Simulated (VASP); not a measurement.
Calculation: r2SCAN meta-GGA, VASP's PBE PAW potentials (set 64) (plane waves; VASP).

Input for VASP

File KPOINTS:
```
Automatic
0
Gamma
 6 6 6
0 0 0
```

POSCAR:
```
SiRh
1.0
  4.6687541443   0.0000000000   0.0000000000
  0.0000000000   4.6687541443   0.0000000000
  0.0000000000   0.0000000000   4.6687541443
Si Rh
4 4
Cart
  0.7379509135   1.5964261587   3.0723279856
  1.5964261587   3.0723279856   0.7379509135
  3.0723279856   0.7379509135   1.5964261587
  3.9308032308   3.9308032308   3.9308032308
  3.9535267380   3.0496044785   1.6191496658
  3.0496044785   1.6191496658   3.9535267380
  1.6191496658   3.9535267380   3.0496044785
  0.7152274063   0.7152274063   0.7152274063
```

INCAR:
```
! general
SYSTEM =SiRh
PREC   =Accurate
ENCUT  =400   ! plane-wave cut-off (eV)
LREAL  =.False.
LASPH  =.True.

! electronic loop
EDIFF  =1E-6
NELM   =100   ! most electronic steps
ALGO   =Normal
LMAXMIX=4
LMIXTAU=.True.

! smearing
ISMEAR =1
SIGMA  =0.1

! functional
METAGGA=R2SCAN

! ions
IBRION =2   ! conjugate gradients
NSW    =60
ISIF   =3   ! ions, shape and volume
EDIFFG =-0.02   ! ionic stop

! output
LWAVE  =.False.
LCHARG =.False.
```

POTCAR, in this order: Si Rh_pv (PBE.64 set). Program: vasp_std.

Q: What will the output report for the number of irreducible k-points (NKPTS), number of bands (NBANDS), largest plane-wave count, number of space-group operations, FFT grid (NGX, NGY, NGZ)?

A: 
The number of irreducible k-points (NKPTS) comes out as 24 and the number of bands (NBANDS) is 45. The largest plane-wave count is 1865. The number of space-group operations is 12. The FFT grid (NGX, NGY, NGZ) is 30 × 30 × 30.

The structure comes from a computed database's SiRh entry (P2_13); how it stands against other phases isn't given here. This run relaxes it. Symmetry was kept, so distortions that lower it aren't found. The start is the result of an earlier pass.
